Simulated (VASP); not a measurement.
# TaAlO3 (P1) in VASP: relaxation of cell and atoms with PBE

Aim: the relaxation of cell and atoms of TaAlO3 with PBE.

Program: VASP 6.6.1. These are calculated values, not measurements. Logs are shortened: lines on timing, memory, paths and dates and some standing lists are left out, and cuts for length are marked.

### Step 1. The crystal as given

The typed cell holds 10 atoms: a = 3.083 Å, b = 3.089 Å, c = 13.137 Å, α = 89.35°, β = 88.92°, γ = 121.15°.

The cell was built by a generator and needn't be a form met in nature.

### Step 2. Relaxation of cell and atoms, PBE

INCAR

```
SYSTEM = TaAlO3
PREC = Normal
ENCUT = 520
EDIFF = 1E-5
ISMEAR = 0
SIGMA = 0.15
LREAL = Auto
LASPH = .True.
NELM = 80
ALGO = Fast
ISIF = 3
LWAVE = .False.
LCHARG = .False.
GGA = PE
IBRION = 2
NSW = 110
EDIFFG = -0.03
ISYM = 0
KPAR = 4
```

KPOINTS

```
Automatic mesh
0
Gamma
  8 8 2
  0 0 0
```

POSCAR

```
TaAlO3
1.0
    3.0828585300     -0.0327811700      0.0290237500
   -1.5698180800      2.6601287900      0.0175148500
    0.1257243300      0.1601944900     13.1357051400
Ta Al O
2 2 6
Direct
    0.9395159400      0.9800158500      0.5037901800
    0.0062300900      0.0144416800      0.9938917500
    0.3464840200      0.6725642000      0.2525541900
    0.6860505300      0.3076564300      0.7415807900
    0.3680664100      0.6350025900      0.1012836500
    0.2680261000      0.6327289200      0.3929001100
    0.9979681200      0.9787423400      0.2522889300
    0.5884069000      0.3096612200      0.8955934300
    0.6349021600      0.2752180900      0.6053457900
    0.0029780100      0.0879625700      0.7497536000
```

Potentials or basis: VASP PAW PBE potentials, release 64 (Ta_pv, Al, O).

The run is started by

```sh
> cat potpaw_PBE.64/Ta_pv/POTCAR potpaw_PBE.64/Al/POTCAR potpaw_PBE.64/O/POTCAR > POTCAR
> mpirun -np 4 vasp_std > vasp.out
```

OUTCAR:

```text
SYSTEM = TaAlO3
   PREC = Normal
   ENCUT = 520
   EDIFF = 1E-5
   ISMEAR = 0
   LREAL = Auto
   LASPH = .True.
   NELM = 80
   ISIF = 3
   GGA = PE
   IBRION = 2
   NSW = 110
   EDIFFG = -0.03
   ISYM = 0

 ion  position               nearest neighbor table
   1  0.940  0.980  0.504-   9 2.09   6 2.23   9 2.27   9 2.31   6 2.32   6 2.33
   2  0.006  0.014  0.994-   8 1.98   5 2.17   5 2.19   8 2.30   8 2.33   5 2.45
   3  0.346  0.673  0.253-   7 1.72   7 1.76   7 1.83   6 1.85   5 1.99
   4  0.686  0.308  0.742-  10 1.45   9 1.80  10 1.85   8 2.04  10 2.09
   5  0.368  0.635  0.101-   3 1.99   2 2.17   2 2.19   2 2.45
   6  0.268  0.633  0.393-   3 1.85   1 2.23   1 2.32   1 2.33
   7  0.998  0.979  0.252-   3 1.72   3 1.76   3 1.83
   8  0.588  0.310  0.896-   2 1.98   4 2.04   2 2.30   2 2.33
   9  0.635  0.275  0.605-   4 1.80   1 2.09   1 2.27   1 2.31
  10  0.003  0.088  0.750-   4 1.45   4 1.85   4 2.09

IMPORTANT INFORMATION: All symmetrisations will be switched off!
NOSYMM: (Re-)initialisation of all symmetry stuff for point group C_1.

----------------------------------------------------------------------------------------

                                     Primitive cell

  volume of cell :     107.0216

  direct lattice vectors                    reciprocal lattice vectors
     3.082858530 -0.032781170  0.029023750     0.326474848  0.192698192 -0.005474774
    -1.569818080  2.660128790  0.017514850     0.004066966  0.378352318 -0.004653064
     0.125724330  0.160194490 13.135705140    -0.000726779 -0.000930259  0.076146685

  length of vectors
     3.083169424  3.088838091 13.137283525     0.379141653  0.378402785  0.076155835

  position of ions in fractional coordinates (direct lattice)
     0.939515940  0.980015850  0.503790180
     0.006230090  0.014441680  0.993891750
     0.346484020  0.672564200  0.252554190
     0.686050530  0.307656430  0.741580790
     0.368066410  0.635002590  0.101283650
     0.268026100  0.632728920  0.392900110
     0.997968120  0.978742340  0.252288930
     0.588406900  0.309661220  0.895593430
     0.634902160  0.275218090  0.605345790
     0.002978010  0.087962570  0.749753600

  ion indices of the primitive-cell ions
   primitive index   ion index
                 1           1
                 2           2
                 3           3
                 4           4
                 5           5
                 6           6
                 7           7
                 8           8
                 9           9
                10          10

----------------------------------------------------------------------------------------

 KPOINTS: Automatic mesh

Automatic generation of k-mesh.
 Grid dimensions read from file:
 generate k-points for:    8    8    2

 Generating k-lattice:

  Cartesian coordinates                     Fractional coordinates (reciprocal lattice)
     0.040809356  0.024087274 -0.000684347     0.125000000  0.000000000  0.000000000
     0.000508371  0.047294040 -0.000581633    -0.000000000  0.125000000  0.000000000
    -0.000363390 -0.000465130  0.038073342    -0.000000000  0.000000000  0.500000000

  Length of vectors
     0.047392707  0.047300348  0.038077917

  Shift w.r.t. Gamma in fractional coordinates (k-lattice)
     0.000000000  0.000000000  0.000000000

 Subroutine IBZKPT returns following result:
 ===========================================

 Found     68 irreducible k-points:

 Following reciprocal coordinates:
            Coordinates               Weight
  0.000000  0.000000  0.000000      1.000000
  0.125000  0.000000  0.000000      2.000000
  0.250000  0.000000  0.000000      2.000000
  0.375000  0.000000  0.000000      2.000000
  0.500000  0.000000  0.000000      1.000000
  0.000000  0.125000  0.000000      2.000000
[... 16 lines left out ...]
  0.125000  0.375000  0.000000      2.000000
  0.250000  0.375000  0.000000      2.000000
 [... further k-points ...]
   k-points           NKPTS =     68   k-points in BZ     NKDIM =     68   number of bands    NBANDS=     38
   number of dos      NEDOS =    301   number of ions     NIONS =     10
   total plane-waves  NPLWV =  25920
   dimension x,y,z NGX =    18 NGY =   18 NGZ =   80
   dimension x,y,z NGXF=    36 NGYF=   36 NGZF=  160
   ions per type =               2   2   6
   NGX,Y,Z   is equivalent  to a cutoff of   9.71,  9.69, 10.12 a.u.
   NGXF,Y,Z  is equivalent  to a cutoff of  19.41, 19.38, 20.25 a.u.
 SYSTEM =  TaAlO3
   PREC   = normal    normal or accurate (medium, high low for compatibility)
   ISTART =      0    job   : 0-new  1-cont  2-samecut
   ICHARG =      2    charge: 1-file 2-atom 10-const
   ISPIN  =      1    spin polarized calculation?
   LNONCOLLINEAR =      F non collinear calculations
   LSORBIT =      F    spin-orbit coupling
   LASPH  =      T    aspherical Exc in radial PAW
   ENCUT  =  520.0 eV  38.22 Ry    6.18 a.u.   5.73  5.74 24.43*2*pi/ulx,y,z
   NELM   =     80;   NELMIN=  2; NELMDL= -5     # of ELM steps
   EDIFF  = 0.1E-04   stopping-criterion for ELM
   LREAL  =      T    real-space projection
   EDIFFG = -.3E-01   stopping-criterion for IOM
   NSW    =    110    number of steps for IOM
   IBRION =      2    ionic relax: 0-MD 1-quasi-New 2-CG
   NFREE  =      1    steps in history (QN), initial steepest desc. (CG)
   ISIF   =      3    stress and relaxation
   ISYM   =      0    0-nonsym 1-usesym 2-fastsym
   POTIM  = 0.5000    time-step for ionic-motion
   TEBEG  =    0.0;   TEEND  =   0.0 temperature during run
   PSTRESS=    0.0 pullay stress
   NELECT =      64.0000    total number of electrons
   NUPDOWN=      -1.0000    fix difference up-down
   EMIN   =  10.00;   EMAX   =-10.00  energy-range for DOS
   EFERMI =   0.00;   METHOD = LEGACY
   ISMEAR =     0;   SIGMA  =   0.15  broadening in eV -4-tet -1-fermi 0-gaus
   EFERMI_NEDOS =   21; number of points for ismear=-14 and -15
   IALGO  =     68    algorithm
   IMIX   =      4    mixing-type and parameters
     AMIX     =   0.40;   BMIX     =  1.00
     AMIX_MAG =   1.60;   BMIX_MAG =  1.00
  volume/ion in A,a.u.               =      10.70        72.22
  Fermi-wavevector in a.u.,A,eV,Ry     =   1.379254  2.606413 25.882939  1.902342
  Thomas-Fermi vector in A             =   2.504241
   LORBIT       =      0    0 simple, 1 ext, 2 COOP (PROOUT), +10 PAW based schemes
   GGA     = PE    functional components
   LHFCALC =     F    Hartree Fock is set to
   AEXX    =    0.0000 exact exchange contribution
   IVDW    =     0    specifies the selected vdW correction
   LEPSILON=     F    determine dielectric tensor
   LRPA    =     F    only Hartree local field effects (RPA)
 conjugate gradient relaxation of ions
 non-spin polarized calculation
 RMM-DIIS sequential band-by-band and
 Gauss-broadening in eV      SIGMA  =   0.15
  energy-cutoff  :      520.00
  volume of cell :      107.02
 maximum number of plane-waves:      2907
   NGX = 11   NGY = 11   NGZ = 49

--------------------------------------- Ionic step        1  -------------------------------------------

 number of electron      63.9999962 magnetization

 Free energy of the ion-electron system (eV)
  ---------------------------------------------------
  ext. energy  EPLUGINS =         0.00000000
  ---------------------------------------------------
  free energy    TOTEN  =       -82.34125814 eV

  energy without entropy =      -82.30620286  energy(sigma->0) =      -82.32373050

------------------------ aborting loop because EDIFF is reached ----------------------------------------

  FORCE on cell =-STRESS in cart. coord.  units (eV):
  Direction    XX          YY          ZZ          XY          YZ          ZX
  --------------------------------------------------------------------------------------
  -------------------------------------------------------------------------------------
  Total       13.1519542     -5.1114328      2.4557516     -4.1306902     -2.3934176     -1.2917319
  in kB      196.8926103    -76.5212020     36.7640688    -61.8388994    -35.8308919    -19.3379981
  external PRESSURE =      52.3784924 kB  Pullay stress =       0.0000000 kB
[... 113 lines left out ...]
  FREE ENERGIE OF THE ION-ELECTRON SYSTEM (eV)
  ---------------------------------------------------
  free  energy   TOTEN  =       -77.3131376172 eV

  energy  without entropy=      -77.2762844702  energy(sigma->0) =      -77.29471104

[... ionic steps 4 to 32 ...]

--------------------------------------- Ionic step       33  -------------------------------------------

 number of electron      64.0000004 magnetization

------------------------ aborting loop because EDIFF is reached ----------------------------------------

  FORCE on cell =-STRESS in cart. coord.  units (eV):
  Direction    XX          YY          ZZ          XY          YZ          ZX
  --------------------------------------------------------------------------------------
  -------------------------------------------------------------------------------------
  Total       -0.1103233     -0.1118186     -0.1150104     -0.0272234     -0.0182325     -0.0231336
  in kB       -1.6804705     -1.7032476     -1.7518656     -0.4146729     -0.2777225     -0.3523764
  external PRESSURE =      -1.7118612 kB  Pullay stress =       0.0000000 kB
[... 73 lines left out ...]
  energy  without entropy=      -85.2485660939  energy(sigma->0) =      -85.27007294

--------------------------------------- Ionic step       35  -------------------------------------------

 number of electron      64.0000004 magnetization

 Free energy of the ion-electron system (eV)
  ---------------------------------------------------
  ext. energy  EPLUGINS =         0.00000000
  ---------------------------------------------------
  free energy    TOTEN  =       -85.29160488 eV

  energy without entropy =      -85.24858131  energy(sigma->0) =      -85.27009309

 E-fermi :   7.6638     XC(G=0): -11.6459

 val. band max:        7.6637183479   @ k =   0.2500   0.2500   0.5000
 cond. band min:       7.6638070959   @ k =   0.5000   0.2500   0.5000
 fundamental gap:      0.0000887481
 Fermi energy:         7.6637682088

 k-point     1 :       0.0000    0.0000    0.0000
  band No.  band energies     occupation
      1     -28.2097      2.00000
      2     -28.2071      2.00000
      3     -27.8744      2.00000
      4     -27.8720      2.00000
      5     -27.8713      2.00000
      6     -27.8685      2.00000
[... 973 lines left out ...]
     37      11.9796      0.00000
     38      12.0994      0.00000

 [... further k-points ...]
[... 5 lines left out ...]
  --------------------------------------------------------------------------------------
  -------------------------------------------------------------------------------------
  Total        0.0090623     -0.0295111     -0.0191015      0.0524627     -0.0001599      0.0006332
  in kB        0.1381354     -0.4498326     -0.2911609      0.7996789     -0.0024376      0.0096524
  external PRESSURE =      -0.2009527 kB  Pullay stress =       0.0000000 kB
[... 25 lines left out ...]
  FREE ENERGIE OF THE ION-ELECTRON SYSTEM (eV)
  ---------------------------------------------------
  free  energy   TOTEN  =       -85.2916048805 eV

  energy  without entropy=      -85.2485813087  energy(sigma->0) =      -85.27009309

 reached required accuracy - stopping structural energy minimisation
```

It took 23 min on 4 MPI ranks of Intel Xeon Platinum 8488C (Sapphire Rapids), shared host; peak memory 0.27 GiB.

What came out:

| Property | Result |
| --- | --- |
| Free energy | -85.2916 eV |
| Relaxed volume | 10.51 Å³/atom |
| Relaxed cell | a = 3.037 Å, b = 3.039 Å, c = 13.154 Å, α = 90.00°, β = 89.99°, γ = 120.01° |
| Space group after relaxing (to 0.05 Å) | P6_3/mmc (No. 194) |
| Energy gained by relaxing | 295.0 meV/atom |
| Ionic steps | 35 |
| Pressure after relaxing | 0.0 GPa |
| Largest force after relaxing | 0.024 eV/Å |
| Band gap on the k mesh | none (metal or under the smearing width) |

Forces on the atoms (eV/Å):
```
Ta   0.009 -0.004 -0.002
Ta   0.000 -0.014 -0.007
Al  -0.009 -0.017 -0.004
Al   0.004  0.003 -0.002
O   -0.009  0.011  0.002
O   -0.002  0.007  0.003
O    0.013  0.018  0.009
O    0.005 -0.011  0.007
O   -0.002 -0.002 -0.007
O   -0.009  0.009  0.000
```

Step by step:
```
step  energy change (eV)  largest force (eV/Å)  pressure (GPa)  volume (Å³)
   1              0.0000               14.5876            5.24       107.02
   2              5.2911               34.3143           12.55       112.26
   3              5.0281               34.0129           12.83       111.88
   4              3.5120               29.2788           10.30       111.00
   5             -0.8822               11.8089           -1.38       109.04
   6             -1.8515                4.4777           -3.40       108.04
   7             -1.8591                3.8740           -3.16       107.93
   8             -2.3286                3.8954            1.54       105.56
   9             -2.5770                1.1498           -2.00       106.41
  10             -2.7748                0.7261            1.97       104.51
  11             -2.7769                0.8406            2.49       104.30
  12             -2.8756                0.6482           -0.10       105.31
  13             -2.8773                0.7747           -0.41       105.45
  14             -2.9061                0.4614           -0.70       105.44
  15             -2.9062                0.4139           -0.69       105.44
  16             -2.9279                0.2802            0.48       104.87
  17             -2.9287                0.2676            0.62       104.75
  18             -2.9363                0.2571           -0.05       105.07
  19             -2.9363                0.2620            0.01       105.08
  20             -2.9412                0.0979           -0.37       105.27
  21             -2.9417                0.1270           -0.43       105.34
  22             -2.9449                0.1583            0.20       105.08
  23             -2.9450                0.1685            0.16       105.07
  24             -2.9476                0.0728            0.18       105.01
  25             -2.9476                0.0797            0.18       105.01
  26             -2.9483                0.0895           -0.13       105.15
  27             -2.9483                0.0745           -0.14       105.13
  28             -2.9490                0.0699           -0.03       105.10
  29             -2.9491                0.0986            0.05       105.08
  30             -2.9497                0.0487            0.05       105.09
  31             -2.9497                0.0520            0.06       105.09
  32             -2.9500                0.0441           -0.06       105.14
  33             -2.9502                0.0427           -0.17       105.18
  34             -2.9503                0.0378            0.01       105.09
  35             -2.9503                0.0238           -0.02       105.11
```

Final structure:
```
Ta Al O
1.0
     3.03673    0.00051   -0.00017
    -1.52047    2.63108    0.00101
     0.00361   -0.00165   13.15416
Ta Al O
2 2 6
Direct
  0.98334 0.98908 0.49889
  0.98455 0.99033 0.99892
  0.31693 0.65598 0.24890
  0.65022 0.32253 0.74890
  0.31769 0.65604 0.09957
  0.31665 0.65519 0.39819
  0.98372 0.98923 0.24884
  0.65140 0.32395 0.89823
  0.65059 0.32263 0.59961
  0.98354 0.98904 0.74894
```

Spin-orbit coupling is left out, which matters for the levels of Ta.
